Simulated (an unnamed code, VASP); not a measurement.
# SnSe: VASP beside the unnamed code, part 2 of 2

Aim: how closely do two programs agree when they are given the same cell, functional and k mesh? The cell is generated by rule, not measured, and may not be a known phase. The cell is taken from a series of runs on this material, whose earlier steps may have relaxed, scaled, displaced or heated it; both programs get it as it stands.

VASP 6.6.1 and the unnamed code.

So far. Step 6 (unnamed code: single point, PBEsol, pair 2): The run ends at a pressure of -0.13 GPa, with forces up to 0.64 eV/Å.

## 7. VASP: single point, PBEsol, pair 2

Level of this step: PBEsol; plane waves and PAW (Sn_d, Se); invented cell (VASP).

The same cell, functional, mesh and smearing now go to VASP, with its own data sets.

The input, INCAR:

```
SYSTEM = SnSe
PREC = Accurate
ENCUT = 500
EDIFF = 1E-06
NELM = 120
ISMEAR = 1
SIGMA = 0.15
LREAL = .FALSE.
ALGO = Normal
GGA = PS
NBANDS = 26
LORBIT = 11
LWAVE = .FALSE.
LCHARG = .FALSE.
ISIF = 2
LASPH = .TRUE.
GGA_COMPAT = .FALSE.
EFERMI = MIDGAP
KPAR = 2
```

The input, POSCAR:

```
SnSe
1.0
    0.0000000000     -3.3296317145     -3.3296317145
    0.0000000000      3.3296317145     -3.3296317145
    6.6592634289      0.0000000000      0.0000000000
Sn Se
2 2
Direct
    0.4806939423      0.5000000000      0.5000000000
    0.0193060577      0.0000000000      0.0000000000
    0.9044344604      0.5000000000      0.7500000000
    0.5955655396      0.0000000000      0.2500000000
```

The input, KPOINTS:

```
Automatic mesh
0
Gamma
8 8 6
0 0 0
```

The projector-augmented-wave data sets are Sn_d and Se (PBE family, release 64).

On the command line:

```bash
mpirun -np 2 vasp_std
```

Numbers of over 12 decimals in the logs are rounded to 6 here.

What it wrote:

```text
[banner, memory and clock lines left out]
running    2 mpi-ranks, on    1 nodes
[...]
[... a notice as in an earlier step ...]

 LDA part: xc-table for (Slater+PW92), standard interpolation
 POSCAR, INCAR and KPOINTS ok, starting setup
[...]
entering main loop
       N       E                     dE             d eps       ncg     rms          rms(c)
DAV:   1     0.339448797856E+03    0.33945E+03   -0.18448E+04  5222   0.168E+03
DAV:   2     0.314434310357E+02   -0.30801E+03   -0.30238E+03  5288   0.422E+02
DAV:   3    -0.150062600772E+02   -0.46450E+02   -0.45457E+02  6598   0.156E+02
DAV:   4    -0.172086498832E+02   -0.22024E+01   -0.21947E+01  5910   0.355E+01
[...]
DAV:  12    -0.166581937767E+02   -0.69471E-05   -0.21912E-05  6246   0.275E-02    0.626E-03
DAV:  13    -0.166581974488E+02   -0.36721E-05   -0.68384E-06  4650   0.166E-02    0.204E-03
DAV:  14    -0.166581975962E+02   -0.14746E-06   -0.50627E-07  3666   0.726E-03
   1 F= -.16658198E+02 E0= -.16659509E+02  d E =0.393300E-02
```

OUTCAR, selected parts (step 7):

```text
  Total        0.2373475     -0.2585342     -0.2585342     -0.0000000      1.1946581      0.0000000
  in kB        2.5754116     -2.8053048     -2.8053048     -0.0000000     12.9630034      0.0000000
  external PRESSURE =      -1.0117327 kB  Pullay stress =       0.0000000 kB

 POSITION                                       TOTAL-FORCE (eV/Angst)
 -----------------------------------------------------------------------------------
      3.32963      0.06428     -3.26535        -0.488372      0.311340      0.311340
      0.00000     -0.06428     -0.06428        -0.488372     -0.311340     -0.311340
      4.99445     -1.34662     -4.67625         0.488372     -0.218254     -0.218254
      1.66482     -1.98301     -1.98301         0.488372      0.218254      0.218254
 -----------------------------------------------------------------------------------
    total drift:                               -0.000063     -0.000000     -0.000000

  FREE ENERGIE OF THE ION-ELECTRON SYSTEM (eV)
  ---------------------------------------------------
  free  energy   TOTEN  =       -16.6581975962 eV

  energy  without entropy=      -16.6621305926  energy(sigma->0) =      -16.65950860

[... 2 parts as in an earlier step ...]

[... 1 further part left out ...]
[key lines of the parts left out:]
E-fermi :   2.7089
```

The run ends at a pressure of -0.10 GPa, with forces up to 0.66 eV/Å.

## 8. Differences

What differs besides the data sets and the points named for the pairs above, as far as they apply: the data sets hold 60 valence electrons in the unnamed code (on its default PAW (the set named soft_2) files) and 40 in VASP. Total energies have different zeros and are not compared.

Compared:

```tsv
quantity	unnamed code	VASP	difference
pressure (GPa)	-0.13	-0.10	-0.03
gap on the k mesh (eV)	0.353	0.344	+0.010
```

Forces (eV/Å; atoms numbered as in POSCAR):

```tsv
atom	unnamed code x, y, z	VASP x, y, z
Sn1	-0.485, 0.299, 0.299	-0.488, 0.311, 0.311
Sn2	-0.485, -0.299, -0.299	-0.488, -0.311, -0.311
Se3	0.485, -0.211, -0.211	0.488, -0.218, -0.218
Se4	0.485, 0.211, 0.211	0.488, 0.218, 0.218
```

The forces differ by 8.6 meV/Å r.m.s., which is 2.4 % of the r.m.s. force of 0.357 eV/Å (both taken over all components). A gap on the mesh is an upper bound, since the band edges may lie between its points.

## 9. VASP: single point, PBEsol, pair 3

A single point takes one fixed geometry, so differences don't come from the geometry; what else differs is listed under the comparison.

INCAR is that of step 7.

The input, POSCAR:

```
SnSe
1.0
    0.0000000000     -3.3296317145     -3.3296317145
    0.0000000000      3.3296317145     -3.3296317145
    6.6592634289      0.0000000000      0.0000000000
Sn Se
2 2
Direct
    0.4742585897      0.5000000000      0.5000000000
    0.0257414103      0.0000000000      0.0000000000
    0.8725792805      0.5000000000      0.7500000000
    0.6274207195      0.0000000000      0.2500000000
```

KPOINTS is that of step 7.

On the command line:

```bash
mpirun -np 2 vasp_std
```

What it wrote:

```text
[... set-up lines as in an earlier step ...]
 entering main loop
       N       E                     dE             d eps       ncg     rms          rms(c)
DAV:   1     0.340374070649E+03    0.34037E+03   -0.18403E+04  5208   0.170E+03
DAV:   2     0.314328221814E+02   -0.30894E+03   -0.30319E+03  5334   0.422E+02
DAV:   3    -0.149362534916E+02   -0.46369E+02   -0.45155E+02  6564   0.156E+02
DAV:   4    -0.171199688863E+02   -0.21837E+01   -0.21765E+01  5874   0.359E+01
[...]
DAV:  12    -0.165332766592E+02   -0.34745E-05   -0.28129E-05  6232   0.275E-02    0.702E-03
DAV:  13    -0.165332809835E+02   -0.43243E-05   -0.86113E-06  4646   0.196E-02    0.220E-03
DAV:  14    -0.165332811876E+02   -0.20412E-06   -0.57504E-07  3804   0.729E-03
   1 F= -.16533281E+02 E0= -.16533771E+02  d E =0.146895E-02
```

Parts of OUTCAR (step 9):

```text
  Total        0.9289742     -0.1248047     -0.1248047      0.0000000      1.7968527      0.0000000
  in kB       10.0801191     -1.3542311     -1.3542311      0.0000000     19.4972995      0.0000000
  external PRESSURE =       2.4572190 kB  Pullay stress =       0.0000000 kB

 POSITION                                       TOTAL-FORCE (eV/Angst)
 -----------------------------------------------------------------------------------
      3.32963      0.08571     -3.24392        -0.896531      0.544578      0.544578
      0.00000     -0.08571     -0.08571        -0.896531     -0.544578     -0.544578
      4.99445     -1.24055     -4.57018         0.896531     -0.560131     -0.560131
      1.66482     -2.08908     -2.08908         0.896531      0.560131      0.560131
 -----------------------------------------------------------------------------------
    total drift:                               -0.000221     -0.000000     -0.000000

  FREE ENERGIE OF THE ION-ELECTRON SYSTEM (eV)
  ---------------------------------------------------
  free  energy   TOTEN  =       -16.5332811876 eV

  energy  without entropy=      -16.5347501396  energy(sigma->0) =      -16.53377084

[... 2 parts as in an earlier step ...]

[... 1 further part left out ...]
[key lines of the parts left out:]
E-fermi :   2.6759
```

The run ends at a pressure of 0.25 GPa, with forces up to 1.2 eV/Å.

## 10. The unnamed code: single point, PBEsol, pair 3

The same cell, functional, mesh and smearing now go to the unnamed code, which takes its cutoff from its data sets.

The cell is taken from a series of runs on this material, whose earlier steps may have relaxed, scaled, displaced or heated it; both programs get it as it stands.

The input, input.yaml:

```yaml
crystal:
  lattice:
    - [0.0, -3.3296317145, -3.3296317145]
    - [0.0, 3.3296317145, -3.3296317145]
    - [6.6592634289, 0.0, 0.0]
  atoms:
    - { symbol: Sn, position: [0.4742585897, 0.5, 0.5] }
    - { symbol: Sn, position: [0.0257414103, 0.0, 0.0] }
    - { symbol: Se, position: [-0.1274207195, 0.5, 0.75] }
    - { symbol: Se, position: [0.6274207195, 0.0, 0.25] }
kpoints:
  mp_grid: { grid: [8, 8, 6] }
hamiltonian:
  xc: pbesol
scf:
  occupations: { method: methfessel_paxton, width: 0.15 }
output:
  forces: true
  stress: true
  eigenvalues: true
```

On the command line:

```bash
dft run input.yaml --threads 4 --pin off --max-ram 7168MiB --backend cpu --events-out ev --progress --plain --runs-dir out
```

What it wrote:

```text
[...]
Crystal: 4 atoms, lattice volume = 147.655 Å³
Basis set: ecut = 420 eV, 2887 PW (Γ), exchange–correlation on 64×64×90 points (8 copies of the dense FFT grid, shifted against one another)
Bands: 36, of which v1, the nominal top of the filled ones, is band 30 counted from 1 (29 counted from 0)
Symmetry: 4 space group operations
[...]
k-points: 100 of 384 (time reversal used)
[...]
k-point 0: bands = [... 26 lower, 3.2081, 3.5861, 3.8706, 4.5219, 5.6453, 6.5426, 6.7791, 8.1589, ... 2 higher]
  k-point 1: bands = [... 26 lower, 3.1615, 3.4211, 3.9522, 4.4447, 5.7337, 6.4694, 7.0211, 8.3568, ... 2 higher]
  k-point 2: bands = [... 26 lower, 3.0059, 3.0522, 4.1053, 4.3086, 5.9534, 6.3371, 7.6076, 8.7859, ... 2 higher]
  k-point 99: bands = [... 26 lower, 2.0487, 2.0487, 4.8794, 4.8794, 7.1505, 7.1505, 8.3062, 8.3062, ... 2 higher]
[key lines of the parts left out:]
SCF converged after 7 iterations
Free energy (F): -22748.293182 eV
Fermi energy:    5.456356 eV
P = ⅓ Tr σ = 0.2170 GPa (2.170 kbar)
```

Wall time 9 s (4 threads of Arm Neoverse V2, shared host).

The run ends at a pressure of 0.22 GPa, with forces up to 1.2 eV/Å.

## 11. Differences

What differs besides the data sets and the points named for the pairs above, as far as they apply: the data sets hold 60 valence electrons in the unnamed code (on its default PAW (the set named soft_2) files) and 40 in VASP. Total energies have different zeros and are not compared.

Both answers:

```tsv
quantity	unnamed code	VASP	difference
pressure (GPa)	0.22	0.25	-0.03
gap on the k mesh (eV)	0.438	0.427	+0.012
```

Forces (eV/Å; atoms numbered as in POSCAR):

```tsv
atom	unnamed code x, y, z	VASP x, y, z
Sn1	-0.890, 0.531, 0.531	-0.897, 0.545, 0.545
Sn2	-0.890, -0.531, -0.531	-0.897, -0.545, -0.545
Se3	0.890, -0.553, -0.553	0.897, -0.560, -0.560
Se4	0.890, 0.553, 0.553	0.897, 0.560, 0.560
```

The forces differ by 9.7 meV/Å r.m.s., which is 1.4 % of the r.m.s. force of 0.687 eV/Å (both taken over all components). A gap on the mesh is an upper bound, since the band edges may lie between its points.

## 12. Results

| Property | Result |
| --- | --- |
| r.m.s. force difference (single point, PBEsol, pair 1) | 6.8 meV/Å |
| r.m.s. force difference (single point, PBEsol, pair 2) | 2.4 % of the r.m.s. force |
| r.m.s. force difference (single point, PBEsol, pair 3) | 1.4 % of the r.m.s. force |

**Reading.** The r.m.s. force difference is 2.4 % of the r.m.s. force (single point, PBEsol, pair 2), within the 3 % picked in this series as the mark of a large difference. The data sets hold unlike numbers of valence electrons (60 in the unnamed code and 40 in VASP), so part of the differences may come from the potentials. Single point, PBEsol, pair 1, VASP with the data sets Sn_sv_GW and Se and a cutoff of 600 eV: r.m.s. force difference goes from 6.8 to 2.7 meV/Å; the difference in pressure goes from -0.027 to 0.24 GPa. 4 further pairs of this series are not shown here. How closely two codes agree says nothing of how well the functional describes the real material.

[Lines on the potential files, build, host, timing and source positions are cut from VASP's logs without a mark.]

[Logs are printed without paths, hosts, clocks, repeated set-up lines and the standing remarks that a program may print on its own settings, such as how far it seeks lower states.]

[Hosts, paths, dates, database ids (printed as entryN), source tags and the programs' standing remarks are cut or masked in the printed files.]

[VASP runs that did not converge can be left out without a line of their own.]
